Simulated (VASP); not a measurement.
A convergence study with VASP on FeCo (space group Pm-3m): one setting is varied, all else stays as given below, so the limit is that of these other settings.

```
CELL_PARAMETERS angstrom
      2.85323     0.00000     0.00000
      0.00000     2.85323     0.00000
      0.00000     0.00000     2.85323
ATOMIC_POSITIONS crystal
  Fe 0.00000 0.00000 0.00000
  Co 0.50000 0.50000 0.50000
```

Computed with PBE GGA, VASP's PBE PAW potentials (set 64) (plane waves; VASP). The tightest run used: 450 eV cut-off, 12×12×12 Γ-centred mesh, Gaussian smearing of 0.10 eV, potentials Fe Co.

### Question
The settings run are ENCUT = 150; ENCUT = 180; ENCUT = 210; ENCUT = 255; ENCUT = 300; ENCUT = 360; ENCUT = 450. From which on does the highest Γ mode stay within 2 cm⁻¹ of the tightest run?

### Answer
From ENCUT = 300 on: it is off by 0.3 there and by no more than 2 in any finer run, while ENCUT = 255 is off by 2.4.
| setting | highest Γ mode (cm⁻¹) | plane waves | difference judged (cm⁻¹) |
|---|---|---|---|
| ENCUT = 150 | 404.8 | 104 | 168.9 |
| ENCUT = 180 | 265.3 | 136 | 29.3 |
| ENCUT = 210 | 185.9 | 174 | 50.0 |
| ENCUT = 255 | 233.6 | 228 | 2.4 |
| ENCUT = 300 | 235.7 | 289 | 0.3 |
| ENCUT = 360 | 235.5 | 380 | 0.5 |
| ENCUT = 450 | 236.0 | 518 | 0.0 |

Left out are rungs that failed or repeat a setting and relaxations that didn't move; long series are thinned to 24 rows.

The structure comes from a computed database's FeCo entry (space group no. 221); how it stands against other phases isn't given here. The cell was not relaxed at this level. The spin order is the one that the start imposed; others were not tried in this run.
